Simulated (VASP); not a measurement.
OSZICAR of a VASP run on NaI (rock salt):

OSZICAR:
```
       N       E                     dE             d eps       ncg     rms          rms(c)
DAV:   1     0.833186410673E+02    0.83319E+02   -0.68689E+03   638   0.120E+03
DAV:   2    -0.103626890228E+00   -0.83422E+02   -0.78760E+02   666   0.268E+02
DAV:   3    -0.560746934650E+01   -0.55038E+01   -0.54699E+01   786   0.663E+01
DAV:   4    -0.573643547430E+01   -0.12897E+00   -0.12891E+00   776   0.105E+01
DAV:   5    -0.574000165259E+01   -0.35662E-02   -0.35660E-02   752   0.183E+00    0.243E+00
DAV:   6    -0.568940081117E+01    0.50601E-01   -0.52526E-02   802   0.194E+00    0.163E+00
DAV:   7    -0.567550603028E+01    0.13895E-01   -0.44358E-02   744   0.164E+00    0.515E-01
DAV:   8    -0.567507692623E+01    0.42910E-03   -0.23481E-03   707   0.502E-01    0.370E-02
DAV:   9    -0.567507297286E+01    0.39534E-05   -0.72489E-05   778   0.125E-01    0.280E-02
DAV:  10    -0.567507276206E+01    0.21080E-06   -0.80535E-06   782   0.465E-02
   1 F= -.27155256E+01 E0= -.27155256E+01  d E =-.271553E+01
```

Q: Which electronic solver shows in the log?

A: It is blocked Davidson (ALGO = Normal, or the opening steps of other solvers). The INCAR had ALGO = Normal.

Q: Can the final energy be trusted as converged?

A: The run converged. It stopped with EDIFF = 1E-6, NELM = 100, NSW = 40 and EDIFFG = -0.02 after 1 ionic step (LDA (Ceperley-Alder, Perdew-Zunger), plane waves, VASP's LDA PAW potentials (set 64)).

The compound is NaI in the rock salt structure. This run relaxes it under an external pressure of 10 GPa, so F and E0 in the last line of the log include the PV term: they are enthalpies. The energy itself is the E of the last DAV line.
